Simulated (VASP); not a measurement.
A run of VASP 6.6.1:

The input INCAR:

```
PREC = Accurate
ENCUT = 520
EDIFF = 1E-7
ISMEAR = 0
SIGMA = 0.05
LREAL = False
LASPH = True
NELM = 100
ALGO = Normal
ISIF = 2
LWAVE = False
LCHARG = True
LDIPOL = True
IDIPOL = 3
DIPOL = 0.5 0.5 0.383
GGA = PE
IVDW = 12
LELF = True
LVHAR = True
LVACPOTAV = True
NBANDS = 30
```

File KPOINTS:

```
Automatic mesh
0
Gamma
  6 6 1
```

The input POSCAR:

```
AlBiH2
1.0
    4.5707521022      0.0000000000      0.0000000000
   -2.2853760511      3.9583874349      0.0000000000
    0.0000000000      0.0000000000     25.8921327626
Al Bi H
2 2 4
Direct
    0.3333333333      0.6666666667      0.2742645723
    0.0000000000      1.0000000000      0.5270852434
    0.6666666667      0.3333333333      0.2428310938
    0.3333333333      0.6666666667      0.4956517649
    0.3333333333      0.6666666667      0.3358574769
    0.6666666667      0.3333333333      0.1737979656
    0.0000000000      1.0000000000      0.5886781480
    0.3333333333      0.6666666667      0.4266186367
```

Potentials or basis: VASP PAW PBE potentials, release 64 (Al, Bi_d, H).

Run with:

```sh
$ cat potpaw_PBE.64/Al/POTCAR potpaw_PBE.64/Bi_d/POTCAR potpaw_PBE.64/H/POTCAR > POTCAR
$ mpirun -np 1 vasp_std > vasp.out
```

Hardware: 1 thread of AMD EPYC 9R45 (Zen 5), on a shared host.

Task: How long does it take, and how much memory?

Result: Run time: 2.3 min on 1 thread of AMD EPYC 9R45 (Zen 5) (shared host), peak memory 0.56 GiB. Counts: scf iterations 26, k points 7.
